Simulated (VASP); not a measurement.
```yaml
crystal:
  lattice:
    - [1.59161, -2.75674, 0.00000]
    - [1.59161, 2.75674, 0.00000]
    - [0.00000, 0.00000, 13.29129]
  atoms:
    - { symbol: Mo, position: [0.33333, 0.66667, 0.25000] }
    - { symbol: Mo, position: [0.66667, 0.33333, 0.75000] }
    - { symbol: S, position: [0.33333, 0.66667, 0.86753] }
    - { symbol: S, position: [0.66667, 0.33333, 0.36753] }
    - { symbol: S, position: [0.66667, 0.33333, 0.13247] }
    - { symbol: S, position: [0.33333, 0.66667, 0.63247] }
```

Computed with PBE GGA, VASP's PBE PAW potentials (set 64) (plane waves; VASP 6.6.1). Numerical set-up: 480 eV cut-off, 12×12×4 Γ-centred mesh, Gaussian smearing of 0.050 eV, potentials Mo_sv S.

Without a dispersion term in the relaxation, distances and binding between the weakly bound layers, chains or molecules are unreliable, and so is what depends on them.

Each row applies one change to this cell, which was relaxed at other settings and keeps the small stress of the first row. It is not at the PBE minimum along z: the energy is still falling at +3.0 %. The ions were not relaxed again in the first row, as they were in all the others, so its stresses lie below the trend of the strained rows; the apparent rise from the first row to +0.5 % comes from relaxing the ions, not from the stretch. At a fixed cut-off the stress holds a Pulay part, so it need not integrate to ΔE exactly. Stress is in GPa, positive when the cell is compressed; gaps are those on the k-mesh, and 0.00 means metallic.

```
change                                                   ΔE (meV/atom)   σxx   σyy   σzz  largest shear component, with its sign (GPa)  largest force (eV/Å)  gap (eV)
-------------------------------------------------------  -------------  ----  ----  ----  --------------------------------------------  --------------------  --------
none                                                               0.0  0.19  0.19  0.40                                          0.00                 0.016      1.24
uniaxial strain of +0.5 % along z with the ions relaxed           -0.4  0.22  0.22  0.47                                          0.00                 0.000      1.25
uniaxial strain of -0.5 % along z with the ions relaxed            0.4  0.25  0.25  0.61                                          0.00                 0.000      1.22
uniaxial strain of +1.0 % along z with the ions relaxed           -0.7  0.20  0.20  0.41                                          0.00                 0.000      1.26
uniaxial strain of -1.0 % along z with the ions relaxed            0.8  0.27  0.27  0.68                                          0.00                 0.000      1.20
uniaxial strain of +1.5 % along z with the ions relaxed           -0.9  0.19  0.19  0.36                                          0.00                 0.001      1.27
uniaxial strain of -1.5 % along z with the ions relaxed            1.3  0.29  0.29  0.76                                          0.00                 0.000      1.18
uniaxial strain of +2.0 % along z with the ions relaxed           -1.2  0.18  0.18  0.32                                          0.00                 0.000      1.29
uniaxial strain of -2.0 % along z with the ions relaxed            1.8  0.32  0.32  0.86                                          0.00                 0.000      1.16
uniaxial strain of +2.5 % along z with the ions relaxed           -1.4  0.16  0.16  0.28                                          0.00                 0.000      1.30
uniaxial strain of -2.5 % along z with the ions relaxed            2.4  0.34  0.34  0.95                                          0.00                 0.000      1.14
uniaxial strain of +3.0 % along z with the ions relaxed           -1.6  0.15  0.15  0.24                                          0.00                 0.000      1.31
uniaxial strain of -3.0 % along z with the ions relaxed            3.1  0.37  0.37  1.07                                          0.00                 0.000      1.12
```

Failed runs are left out, and for metals the shear rows, which the mesh's noise covers.

The compound is MoS2 in the 2H layered structure.
